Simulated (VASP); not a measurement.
# H on Cu(111): binding against coverage, part 6 of 9

Aim: adsorption energy and work function of H on Cu(111) from low coverage to a full layer.

VASP 6.6.1, plane waves and PAW; the level of theory is named at each step.

So far. Step 13 (The vacuum level with the adsorbate, coverage 2/4 …): The vacuum level lies 4.82 eV above the Fermi level at the upper face; both faces agree, as the slab has next to no dipole.

## Step 14: Relaxing the adsorbate, coverage 3/4, k-mesh 6×6×1

Level of this step: PBE; plane waves and PAW (Cu, H) (VASP).

System of this step: Cu16H3 (Cu(111)). The cell holds 19 atoms: 16 Cu and 3 H. Its edges and angles: a = 5.131 Å, b = 5.131 Å, c = 21.284 Å, α = 90.0°, β = 90.0°, γ = 60.0°. It derives from Cu. 3 H over fcc sites of a 2 x 2 cell of Cu(111). Vacuum lies along c.

The input, INCAR:

```
SYSTEM = Cu16H3
PREC = Normal
ENCUT = 330
EDIFF = 1E-05
NELM = 120
ISMEAR = 1
SIGMA = 0.15
LREAL = Auto
ALGO = Fast
GGA = PE
NBANDS = 110
LASPH = .TRUE.
LORBIT = 11
LWAVE = .FALSE.
LCHARG = .FALSE.
KPAR = 4
NCORE = 2
IBRION = 2
NSW = 45
ISIF = 2
EDIFFG = -0.03
POTIM = 0.4
MAXMIX = 40
IDIPOL = 3
LDIPOL = .TRUE.
DIPOL = 0.5 0.5 0.528
```

The input, POSCAR:

```
Cu16H3
1.0
    5.1312506560      0.0000000000      0.0000000000
    2.5656253280      4.4437934213      0.0000000000
    0.0000000000      0.0000000000     21.2844729247
Cu H
16 3
Selective dynamics
Direct
    0.0000000000      0.0000000000      0.3523695400  F F F
    0.5000000000      0.0000000000      0.3523695400  F F F
    0.0000000000      0.5000000000      0.3523695400  F F F
    0.5000000000      0.5000000000      0.3523695400  F F F
    0.1666666700      0.1666666700      0.4507898500  F F F
    0.6666666700      0.1666666700      0.4507898500  F F F
    0.1666666700      0.6666666700      0.4507898500  F F F
    0.6666666700      0.6666666700      0.4507898500  F F F
    0.8333333300      0.3333333300      0.5478941900  T T T
    0.3333333300      0.3333333300      0.5478941900  T T T
    0.8333333300      0.8333333300      0.5478941900  T T T
    0.3333333300      0.8333333300      0.5478941900  T T T
    0.0000000000      0.0000000000      0.6451700400  T T T
    0.5000000000      0.0000000000      0.6451700400  T T T
    0.0000000000      0.5000000000      0.6451700400  T T T
    0.5000000000      0.5000000000      0.6451700400  T T T
    0.1666666700      0.1666666700      0.6827561300  T T T
    0.6666666700      0.1666666700      0.6827561300  T T T
    0.1666666700      0.6666666700      0.6827561300  T T T
```

The input, KPOINTS:

```
Automatic mesh
0
Gamma
6 6 1
0 0 0
```

PAW data sets: Cu and H (PBE family, release 64).

Launch:

```
$ mpirun -np 8 vasp_std
```

The log of the run:

```text
[banner, memory and clock lines left out]
running    8 mpi-ranks, on    1 nodes
[...]
LDA part: xc-table for (Slater+PW92), standard interpolation
 POSCAR, INCAR and KPOINTS ok, starting setup
[...]
entering main loop
       N       E                     dE             d eps       ncg     rms          rms(c)
DAV:   1     0.150643490898E+04    0.15064E+04   -0.58812E+04  1540   0.153E+03
DAV:   2     0.109433978930E+03   -0.13970E+04   -0.13485E+04  1540   0.389E+02
DAV:   3    -0.722153530584E+02   -0.18165E+03   -0.16780E+03  1620   0.190E+02
DAV:   4    -0.812781895569E+02   -0.90628E+01   -0.89107E+01  1736   0.570E+01
[...]
RMM:  24    -0.664690587825E+02   -0.57226E-04   -0.53333E-06   904   0.119E-02    0.536E-03
RMM:  25    -0.664690743468E+02   -0.15564E-04   -0.38684E-06   886   0.135E-02    0.328E-03
RMM:  26    -0.664690798586E+02   -0.55118E-05   -0.13079E-06   873   0.776E-03
   1 F= -.66469080E+02 E0= -.66464049E+02  d E =-.664691E+02
[... from here on, the cycles between the ionic steps are left out ...]
   2 F= -.66501908E+02 E0= -.66497060E+02  d E =-.328283E-01
   3 F= -.66525398E+02 E0= -.66520814E+02  d E =-.563179E-01
   4 F= -.66526034E+02 E0= -.66521467E+02  d E =-.569545E-01
   5 F= -.66540367E+02 E0= -.66536004E+02  d E =-.143325E-01
   6 F= -.66552978E+02 E0= -.66548857E+02  d E =-.269438E-01
   7 F= -.66554492E+02 E0= -.66550698E+02  d E =-.284574E-01
   8 F= -.66557807E+02 E0= -.66553885E+02  d E =-.317723E-01
   9 F= -.66570519E+02 E0= -.66567004E+02  d E =-.127124E-01
  10 F= -.66576310E+02 E0= -.66573100E+02  d E =-.185034E-01
  11 F= -.66577291E+02 E0= -.66574610E+02  d E =-.194848E-01
  12 F= -.66578423E+02 E0= -.66575493E+02  d E =-.206165E-01
  13 F= -.66588135E+02 E0= -.66585545E+02  d E =-.971200E-02
  14 F= -.66592177E+02 E0= -.66589905E+02  d E =-.137539E-01
  15 F= -.66593594E+02 E0= -.66591422E+02  d E =-.141674E-02
  16 F= -.66593664E+02 E0= -.66591495E+02  d E =-.148643E-02
  17 F= -.66594729E+02 E0= -.66592607E+02  d E =-.106560E-02
 trial-energy change:   -0.001066  1 .order   -0.000844   -0.001214   -0.000475
 step:   4.0769(harm=  5.5654)  dis= 0.00861  next Energy=   -66.594779 (dE=-0.112E-02)
 reached required accuracy - stopping structural energy minimisation
```

The job ended after 10 min (8 MPI ranks of AMD EPYC 7R13 (Zen 3), shared host; peak memory 1.6 GiB; 82 min of CPU time).

Parts of OUTCAR (step 14):

```text
  Total       -2.1998625     -2.1998625      0.2239943      0.0000000      0.0000000     -0.0000000
  in kB       -7.2621651     -7.2621651      0.7394478      0.0000000      0.0000000     -0.0000000
  external PRESSURE =      -4.5949608 kB  Pullay stress =       0.0000000 kB

 POSITION                                       TOTAL-FORCE (eV/Angst)
 -----------------------------------------------------------------------------------
      0.00000      0.00000      7.50000        -0.000000      0.000000     -0.010258
      2.56563      0.00000      7.50000        -0.000000     -0.010255      0.016131
      1.28281      2.22190      7.50000        -0.008881      0.005127      0.016131
      3.84844      2.22190      7.50000         0.008881      0.005127      0.016131
      1.28281      0.74063      9.59482        -0.077366     -0.044667     -0.027289
      3.84844      0.74063      9.59482         0.077366     -0.044667     -0.027289
      2.56563      2.96253      9.59482        -0.000000      0.089335     -0.027289
      5.13125      2.96253      9.59482        -0.000000      0.000000     -0.007091
      5.13125      1.48298     11.70196        -0.000000      0.003620      0.004576
      2.56563      1.48126     11.62489        -0.000000      0.000000     -0.001685
      6.41258      3.70230     11.70196        -0.003135     -0.001810      0.004576
      3.84993      3.70230     11.70196         0.003135     -0.001810      0.004576
      2.56563      4.44379     13.95142        -0.000000      0.000000     -0.000451
      5.13125      4.44112     13.78776         0.000000      0.006083      0.006838
[...]
-----------------------------------------------------------------------------------
    total drift:                               -0.000085     -0.000049      0.045763

  FREE ENERGIE OF THE ION-ELECTRON SYSTEM (eV)
  ---------------------------------------------------
  free  energy   TOTEN  =       -66.5947291394 eV

  energy  without entropy=      -66.5883617737  energy(sigma->0) =      -66.59260668

[... 2 parts as in an earlier step ...]

[... 2 further parts left out ...]
[key lines of the parts left out:]
E-fermi :   0.0917
```

Step by step:

| step | energy less that of the first step (eV) | largest force (eV/Å) |
| --- | --- | --- |
| 1 | 0.0000 | 0.5530 |
| 2 | -0.0328 | 0.3454 |
| 3 | -0.0563 | 0.1899 |
| 4 | -0.0570 | 0.2180 |
| 5 | -0.0713 | 0.1589 |
| 6 | -0.0839 | 0.1445 |
| 7 | -0.0854 | 0.2427 |
| 8 | -0.0887 | 0.1692 |
| 9 | -0.1014 | 0.1340 |
| 10 | -0.1072 | 0.1270 |
| 11 | -0.1082 | 0.2264 |
| 12 | -0.1093 | 0.1711 |
| 13 | -0.1191 | 0.0955 |
| 14 | -0.1231 | 0.0765 |
| 15 | -0.1245 | 0.0422 |
| 16 | -0.1246 | 0.0519 |
| 17 | -0.1256 | 0.0190 |

The atoms that moved most (Å):

| atom | dx | dy | dz | length |
| --- | --- | --- | --- | --- |
| Cu13 | 0.000 | 0.000 | 0.219 | 0.219 |
| H17 | 0.030 | 0.017 | 0.171 | 0.175 |
| H18 | -0.030 | 0.017 | 0.171 | 0.175 |
| H19 | 0.000 | -0.034 | 0.171 | 0.175 |
| Cu15 | -0.002 | 0.001 | 0.056 | 0.056 |
| Cu16 | 0.002 | 0.001 | 0.056 | 0.056 |
| Cu14 | 0.000 | -0.003 | 0.056 | 0.056 |
| Cu12 | 0.001 | -0.001 | 0.040 | 0.040 |

Final coordinates:

```xyz
19
Lattice="5.1313 0.0000 0.0000 2.5656 4.4438 0.0000 0.0000 0.0000 21.2845" Properties=species:S:1:pos:R:3
Cu    0.0000    0.0000    7.5000
Cu    2.5656    0.0000    7.5000
Cu    1.2828    2.2219    7.5000
Cu    3.8484    2.2219    7.5000
Cu    1.2828    0.7406    9.5948
Cu    3.8484    0.7406    9.5948
Cu    2.5656    2.9625    9.5948
Cu    5.1313    2.9625    9.5948
Cu    5.1313    1.4830   11.7020
Cu    2.5656    1.4813   11.6249
Cu    6.4126    3.7023   11.7020
Cu    3.8499    3.7023   11.7020
Cu    0.0000    0.0000   13.9514
Cu    2.5656   -0.0027   13.7878
Cu    1.2805    2.2232   13.7878
Cu    3.8508    2.2232   13.7878
H     1.3124    0.7577   14.7035
H     3.8188    0.7577   14.7035
H     2.5656    2.9284   14.7035
```

The run ended after 17 ionic steps, 0.126 eV below its first step, once the forces on the free atoms met EDIFFG = -0.03.

## Step 15: The vacuum level with the adsorbate, coverage 3/4, k-mesh 6×6×1

The input, INCAR:

```
SYSTEM = Cu16H3
PREC = Normal
ENCUT = 330
EDIFF = 1E-06
NELM = 120
ISMEAR = 1
SIGMA = 0.15
LREAL = Auto
ALGO = Fast
GGA = PE
NBANDS = 110
LASPH = .TRUE.
LORBIT = 11
LWAVE = .FALSE.
LCHARG = .FALSE.
KPAR = 4
NCORE = 2
IDIPOL = 3
LDIPOL = .TRUE.
DIPOL = 0.5 0.5 0.53
LVHAR = .TRUE.
LVACPOTAV = .TRUE.
```

The input, POSCAR:

```
Cu16H3
1.0
    5.1312506560      0.0000000000      0.0000000000
    2.5656253280      4.4437934213      0.0000000000
    0.0000000000      0.0000000000     21.2844729247
Cu H
16 3
Selective dynamics
Direct
    0.0000000000      0.0000000000      0.3523695400  F F F
    0.5000000000      0.0000000000      0.3523695400  F F F
    0.0000000000      0.5000000000      0.3523695400  F F F
    0.5000000000      0.5000000000      0.3523695400  F F F
    0.1666666700      0.1666666700      0.4507898500  F F F
    0.6666666700      0.1666666700      0.4507898500  F F F
    0.1666666700      0.6666666700      0.4507898500  F F F
    0.6666666700      0.6666666700      0.4507898500  F F F
    0.8331400275      0.3337199351      0.5497886359  T T T
    0.3333333300      0.3333333300      0.5461677286  T T T
    0.8331400275      0.8331400275      0.5497886359  T T T
    0.3337199351      0.8331400275      0.5497886359  T T T
    0.0000000000      0.0000000000      0.6554741843  T T T
    0.5003005282      0.9993989435      0.6477846581  T T T
    0.9993989435      0.5003005282      0.6477846581  T T T
    0.5003005282      0.5003005282      0.6477846581  T T T
    0.1705109111      0.1705109111      0.6908074808  T T T
    0.6589781878      0.1705109111      0.6908074808  T T T
    0.1705109111      0.6589781878      0.6908074808  T T T
```

KPOINTS is that of step 14.

Launch:

```
$ mpirun -np 8 vasp_std
```

The log of the run:

```text
[... set-up lines as in an earlier step ...]
 entering main loop
       N       E                     dE             d eps       ncg     rms          rms(c)
DAV:   1     0.150061014677E+04    0.15006E+04   -0.58723E+04  1540   0.153E+03
DAV:   2     0.107245580025E+03   -0.13934E+04   -0.13457E+04  1540   0.388E+02
DAV:   3    -0.721763204788E+02   -0.17942E+03   -0.16519E+03  1644   0.189E+02
DAV:   4    -0.812822622013E+02   -0.91059E+01   -0.89443E+01  1736   0.571E+01
[...]
RMM:  26    -0.665947421964E+02   -0.49046E-05   -0.91817E-07  1048   0.626E-03    0.289E-03
RMM:  27    -0.665947438139E+02   -0.16175E-05   -0.28066E-07  1020   0.249E-03    0.288E-03
RMM:  28    -0.665947444741E+02   -0.66019E-06   -0.12385E-07   988   0.225E-03
 [... a notice as in an earlier step ...]

   1 F= -.66594744E+02 E0= -.66592606E+02  d E =-.641530E-02
```

Elapsed: 2.1 min, on 8 MPI ranks; peak memory 1.6 GiB.

From OUTCAR (step 15):

```text
  Total       -2.4231709     -2.4231709     -0.0159844      0.0000000     -0.0000000      0.0000000
  in kB       -7.9993487     -7.9993487     -0.0527676      0.0000000     -0.0000000      0.0000000
  external PRESSURE =      -5.3504884 kB  Pullay stress =       0.0000000 kB

 POSITION                                       TOTAL-FORCE (eV/Angst)
 -----------------------------------------------------------------------------------
      0.00000      0.00000      7.50000         0.000000     -0.000000     -0.012268
      2.56563      0.00000      7.50000         0.000000     -0.010271      0.014350
      1.28281      2.22190      7.50000        -0.008895      0.005136      0.014350
      3.84844      2.22190      7.50000         0.008895      0.005136      0.014350
      1.28281      0.74063      9.59482        -0.077265     -0.044609     -0.029418
      3.84844      0.74063      9.59482         0.077265     -0.044609     -0.029418
      2.56563      2.96253      9.59482         0.000000      0.089218     -0.029418
      5.13125      2.96253      9.59482         0.000000     -0.000000     -0.009271
      5.13125      1.48298     11.70196         0.000000      0.003563      0.006444
      2.56563      1.48126     11.62489         0.000000     -0.000000      0.000042
      6.41258      3.70230     11.70196        -0.003086     -0.001782      0.006444
      3.84993      3.70230     11.70196         0.003086     -0.001782      0.006444
      0.00000      0.00000     13.95142         0.000000     -0.000000      0.001653
      5.13125      4.44112     13.78776         0.000000      0.007034      0.010528
[...]
-----------------------------------------------------------------------------------
    total drift:                               -0.000085     -0.000049      0.079731

  FREE ENERGIE OF THE ION-ELECTRON SYSTEM (eV)
  ---------------------------------------------------
  free  energy   TOTEN  =       -66.5947444741 eV

  energy  without entropy=      -66.5883291761  energy(sigma->0) =      -66.59260604

[... 2 parts as in an earlier step ...]

[... 1 further part left out ...]
[key lines of the parts left out:]
E-fermi :   0.0916
```

Zero at the Fermi level. The planar average of the electrostatic potential by height:

| height (Å) | planar average of the electrostatic potential (eV) |
| --- | --- |
| 0.0 | 4.96 |
| 0.5 | 4.92 |
| 1.0 | 4.86 |
| 1.5 | 4.86 |
| 2.0 | 4.86 |
| 2.5 | 4.86 |
| 3.0 | 4.86 |
| 3.5 | 4.86 |
| 4.0 | 4.86 |
| 4.5 | 4.84 |
| 5.0 | 4.79 |
| 5.5 | 4.61 |
| 6.0 | 3.97 |
| 6.5 | 1.82 |
| 7.0 | -7.93 |
| 7.5 | -14.7 |
| 8.0 | -8.01 |
| 8.5 | 0.369 |
| 9.0 | -6.10 |
| 9.5 | -14.7 |
| 10.0 | -10.3 |
| 10.5 | -0.293 |
| 11.0 | -3.98 |
| 11.5 | -13.8 |
| 12.0 | -11.8 |
| 12.5 | -1.33 |
| 13.0 | -1.29 |
| 13.5 | -11.7 |
| 14.0 | -14.1 |
| 14.5 | -5.75 |
| 15.0 | 1.32 |
| 15.5 | 4.11 |
| 16.0 | 4.76 |
| 16.5 | 4.91 |
| 17.0 | 4.95 |
| 17.5 | 4.95 |
| 18.0 | 4.96 |
| 18.5 | 4.96 |
| 19.0 | 4.96 |
| 19.5 | 4.96 |
| 20.0 | 4.96 |
| 20.5 | 4.96 |
| 21.0 | 4.96 |

At the end the adsorbate's closest contact with the slab is H-Cu at 1.69 Å, 1.52 Å to the side of the slab's atom, and its lowest atom lies 0.75 Å above the highest atom of the slab.

The vacuum level lies 4.96 eV above the Fermi level at the upper face; the two faces differ by 0.09 eV, the step that the slab's dipole of 0.012 e·Å makes.

The program found no field-free point at its default tolerance, and its printed vacuum level lies off the flat part of the planar average, by -0.01 eV at the upper face; the levels here are read from the flat part.

(Continued in part 7 of 9.)

[Lines on the potential files, build, host, timing and source positions are cut from VASP's logs without a mark.]

[Logs are printed without paths, hosts, clocks, repeated set-up lines and the standing remarks that a program may print on its own settings, such as how far it seeks lower states.]

[Hosts, paths, dates, database ids (printed as entryN), source tags and the programs' standing remarks are cut or masked in the printed files.]

[Runs that stopped without an error message from VASP are left out.]

[In band tables of VASP the shares of atoms and orbitals are scaled to a sum of 1 inside the atoms' spheres.]
